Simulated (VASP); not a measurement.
Computed with PBEsol GGA, VASP's PBE PAW potentials (set 64) (plane waves; VASP).

Input for VASP

File KPOINTS:
```
Automatic mesh
0
Gamma
6 6 7
0 0 0
```

INCAR:
```
ALGO = Normal
EDIFF = 1E-6
EDIFFG = -0.02
ENCUT = 400
GGA = PS
IBRION = 2
ISIF = 3
ISMEAR = 1
ISPIN = 2
LASPH = .TRUE.
LCHARG = .FALSE.
LMAXMIX = 4
LORBIT = 10
LREAL = .FALSE.
LWAVE = .FALSE.
MAGMOM = ...
NELM = 100
NSW = 60
PREC = Accurate
SIGMA = 0.1
SYSTEM = Ni3Sn
```

**POSCAR**
```
Ni3Sn
1.0
  2.6074349386  -4.5162102560   0.0000000000
  2.6074349386   4.5162102560   0.0000000000
  0.0000000000   0.0000000000   4.2075417751
Ni Sn
6 2
Cartesian
  3.9645335400  -0.7218820949   1.0518854438
  2.6074349386   3.0724460654   3.1556563313
  1.2503363372  -0.7218820949   1.0518854438
  1.2503363372   0.7218820949   3.1556563313
  2.6074349386  -3.0724460654   1.0518854438
  3.9645335400   0.7218820949   3.1556563313
  2.6074349386   1.5054064295   1.0518854438
  2.6074349386  -1.5054064295   3.1556563313
```

POTCAR, in this order: Ni Sn_d (PBE.64 set). Program: vasp_std.

Output of the run:

### OSZICAR
```
       N       E                     dE             d eps       ncg     rms          rms(c)
DAV:   1     0.749728352267E+03    0.74973E+03   -0.32147E+04  6552   0.210E+03
DAV:   2     0.623539163289E+02   -0.68737E+03   -0.65639E+03  6496   0.492E+02
DAV:   3    -0.464899953691E+02   -0.10884E+03   -0.10405E+03  6536   0.194E+02
DAV:   4    -0.513594816981E+02   -0.48695E+01   -0.48444E+01  7406   0.475E+01
DAV:   5    -0.514709514886E+02   -0.11147E+00   -0.11144E+00  8566   0.634E+00    0.293E+01
DAV:   6    -0.534870652302E+02   -0.20161E+01   -0.73197E+01  7642   0.876E+01    0.254E+01
DAV:   7    -0.470612055376E+02    0.64259E+01   -0.26699E+01  7234   0.545E+01    0.592E+00
DAV:   8    -0.471916987297E+02   -0.13049E+00   -0.12867E+00  7326   0.629E+00    0.238E+00
DAV:   9    -0.471638272030E+02    0.27872E-01   -0.12172E-01  7704   0.316E+00    0.102E+00
DAV:  10    -0.471602951783E+02    0.35320E-02   -0.10255E-02  8380   0.750E-01    0.450E-01
DAV:  11    -0.471582970096E+02    0.19982E-02   -0.22910E-03  7624   0.389E-01    0.154E-01
DAV:  12    -0.471581008831E+02    0.19613E-03   -0.38801E-04  7800   0.154E-01    0.604E-02
DAV:  13    -0.471581035792E+02   -0.26961E-05   -0.50643E-05  7466   0.548E-02    0.234E-02
DAV:  14    -0.471581031879E+02    0.39129E-06   -0.51085E-06  6820   0.193E-02
   1 F= -.47158103E+02 E0= -.47156360E+02  d E =-.471581E+02  mag=     0.0004
       N       E                     dE             d eps       ncg     rms          rms(c)
DAV:   1    -0.471830201107E+02   -0.24917E-01   -0.43271E-01  7302   0.532E+00    0.124E+00
DAV:   2    -0.471754662324E+02    0.75539E-02   -0.17061E-01  7178   0.436E+00    0.903E-01
DAV:   3    -0.471612751177E+02    0.14191E-01   -0.50356E-02  7148   0.248E+00    0.316E-01
DAV:   4    -0.471592006852E+02    0.20744E-02   -0.33834E-03  8754   0.514E-01    0.636E-02
DAV:   5    -0.471591879267E+02    0.12759E-04   -0.83056E-04  7136   0.260E-01    0.239E-02
DAV:   6    -0.471591887869E+02   -0.86017E-06   -0.74267E-05  7042   0.764E-02    0.139E-02
DAV:   7    -0.471591892857E+02   -0.49879E-06   -0.72216E-06  7276   0.250E-02
   2 F= -.47159189E+02 E0= -.47157469E+02  d E =-.108610E-02  mag=    -0.0000
       N       E                     dE             d eps       ncg     rms          rms(c)
DAV:   1    -0.471599016634E+02   -0.71288E-03   -0.13596E-02  7318   0.934E-01    0.221E-01
DAV:   2    -0.471596670876E+02    0.23458E-03   -0.54408E-03  7156   0.779E-01    0.162E-01
DAV:   3    -0.471592128230E+02    0.45426E-03   -0.16156E-03  7150   0.445E-01    0.560E-02
DAV:   4    -0.471591481535E+02    0.64669E-04   -0.10715E-04  8714   0.900E-02    0.118E-02
DAV:   5    -0.471591482124E+02   -0.58866E-07   -0.25657E-05  7150   0.456E-02    0.442E-03
DAV:   6    -0.471591481375E+02    0.74899E-07   -0.23322E-06  5216   0.141E-02
   3 F= -.47159148E+02 E0= -.47157421E+02  d E =-.104495E-02  mag=     0.0000
       N       E                     dE             d eps       ncg     rms          rms(c)
DAV:   1    -0.471742445665E+02   -0.15096E-01   -0.33876E-01  7276   0.412E+00    0.952E-01
DAV:   2    -0.471688530805E+02    0.53915E-02   -0.91471E-02  7198   0.326E+00    0.676E-01
DAV:   3    -0.471611359094E+02    0.77172E-02   -0.28146E-02  7146   0.185E+00    0.270E-01
DAV:   4    -0.471596069421E+02    0.15290E-02   -0.24066E-03  8368   0.439E-01    0.485E-02
DAV:   5    -0.471596208254E+02   -0.13883E-04   -0.62822E-04  6816   0.224E-01    0.207E-02
DAV:   6    -0.471596209438E+02   -0.11839E-06   -0.43287E-05  7242   0.571E-02    0.116E-02
DAV:   7    -0.471596206591E+02    0.28463E-06   -0.29554E-06  5880   0.166E-02
   4 F= -.47159621E+02 E0= -.47157917E+02  d E =-.472522E-03  mag=     0.0000
       N       E                     dE             d eps       ncg     rms          rms(c)
DAV:   1    -0.471609236501E+02   -0.13027E-02   -0.27695E-02  7266   0.118E+00    0.273E-01
DAV:   2    -0.471604808489E+02    0.44280E-03   -0.75587E-03  7206   0.939E-01    0.194E-01
DAV:   3    -0.471598458612E+02    0.63499E-03   -0.23157E-03  7134   0.530E-01    0.773E-02
DAV:   4    -0.471597183305E+02    0.12753E-03   -0.19709E-04  8388   0.126E-01    0.137E-02
DAV:   5    -0.471597185679E+02   -0.23747E-06   -0.50722E-05  6800   0.634E-02    0.578E-03
DAV:   6    -0.471597184154E+02    0.15251E-06   -0.32647E-06  5756   0.160E-02
   5 F= -.47159718E+02 E0= -.47158004E+02  d E =-.570278E-03  mag=    -0.0000
```

OUTCAR:
```
------------------------ aborting loop because EDIFF is reached ----------------------------------------
  FORCE on cell =-STRESS in cart. coord.  units (eV):
  Direction    XX          YY          ZZ          XY          YZ          ZX
  --------------------------------------------------------------------------------------
  Total        0.0051369      0.0051369      0.0681175      0.0000000     -0.0000000      0.0000000
  in kB        0.0829697      0.0829697      1.1002108      0.0000000     -0.0000000      0.0000000
  external PRESSURE =       0.4220501 kB  Pullay stress =       0.0000000 kB
  volume of cell :       99.20
      direct lattice vectors                 reciprocal lattice vectors
     2.613749399 -4.527147225  0.000000000     0.191296075 -0.110444829  0.000000000
     2.613749399  4.527147225 -0.000000000     0.191296075  0.110444829  0.000000000
    -0.000000000  0.000000000  4.191550459     0.000000000  0.000000000  0.238575203
  FREE ENERGIE OF THE ION-ELECTRON SYSTEM (eV)
  ---------------------------------------------------
  free  energy   TOTEN  =       -47.1597184154 eV

  energy  without entropy=      -47.1545757977  energy(sigma->0) =      -47.15800421

 total charge

# of ion       s       p       d       tot
------------------------------------------
    1        0.453   0.485   8.438   9.377
    2        0.453   0.485   8.438   9.377
    3        0.453   0.485   8.438   9.377
    4        0.453   0.485   8.438   9.377
    5        0.453   0.485   8.438   9.377
    6        0.453   0.485   8.438   9.377
    7        1.075   1.354  10.131  12.560
    8        1.075   1.354  10.131  12.560
--------------------------------------------------
tot          4.871   5.621  70.891  81.383

 magnetization (x)

# of ion       s       p       d       tot
------------------------------------------
    1       -0.000  -0.000  -0.000  -0.000
    2       -0.000  -0.000  -0.000  -0.000
    3       -0.000  -0.000  -0.000  -0.000
    4       -0.000  -0.000  -0.000  -0.000
    5       -0.000  -0.000  -0.000  -0.000
    6       -0.000  -0.000  -0.000  -0.000
    7        0.000   0.000   0.000   0.000
    8        0.000   0.000   0.000   0.000
--------------------------------------------------
tot         -0.000  -0.000  -0.000  -0.000

 reached required accuracy - stopping structural energy minimisation
```
(Selected blocks of OUTCAR.)

File CONTCAR:
```
Ni3Sn
   1.00000000000000
     2.6137493987150489   -4.5271472251174334    0.0000000000000000
     2.6137493987150489    4.5271472251174334   -0.0000000000000000
    -0.0000000000000000    0.0000000000000000    4.1915504585263710
  Ni              Sn
     6     2
Direct
     0.8403553571181336    0.6807107143362574    0.2500000000000000
     0.1596446428818709    0.8403553571181290    0.7500000000000000
     0.3192892856637427    0.1596446428818664    0.2500000000000000
     0.1596446428818664    0.3192892856637427    0.7500000000000000
     0.8403553571181290    0.1596446428818709    0.2500000000000000
     0.6807107143362574    0.8403553571181336    0.7500000000000000
     0.3333330000000032    0.6666669999999968    0.2500000000000000
     0.6666669999999968    0.3333330000000032    0.7500000000000000
```

The compound is Ni3Sn in the sg194 structure. This run relaxes it. It started spin-polarised and ended non-magnetic. Symmetry was kept, so distortions that lower it aren't found. The start is the result of an earlier pass.
